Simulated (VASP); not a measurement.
Consider the following.

```
HgS
1.0
    0.00000     2.94398     2.94398
    2.94398     0.00000     2.94398
    2.94398     2.94398     0.00000
Hg S
1 1
Cartesian
  0.00000   0.00000   0.00000
  1.47199   1.47199   1.47199
```

Computed with PBEsol GGA, VASP's PBE PAW potentials (set 64) (plane waves; VASP 6.6.1). Numerical set-up: 480 eV cut-off, 10×10×10 Γ-centred mesh, first-order Methfessel-Paxton smearing of 0.10 eV, potentials Hg S.

Each relaxation starts from this cell; other phases were not tried.

**Question.** The cell is relaxed at 2 GPa. What happens?

**Answer.** The volume per atom goes from 25.52 to 24.74 Å³ (-3.0 %), and the cell becomes a = 5.8277 Å, b = 5.8277 Å, c = 5.8277 Å, α = 90.00°, β = 90.00°, γ = 90.00°, space group F-43m.

**Question.** The cell is relaxed at 30 GPa. What happens?

**Answer.** The volume per atom goes from 25.52 to 19.64 Å³ (-23.0 %), and the cell becomes a = b = c = 5.396 Å, α = β = γ = 90.00°, space group F-43m.

Failed runs are left out, and for metals the shear rows, which the mesh's noise covers.

The compound is HgS in the zinc blende structure, metacinnabar; cinnabar is the stable form at ambient pressure, and rock salt at 30 GPa. The relaxations keep the zinc blende symmetry, so they can't show these transitions.
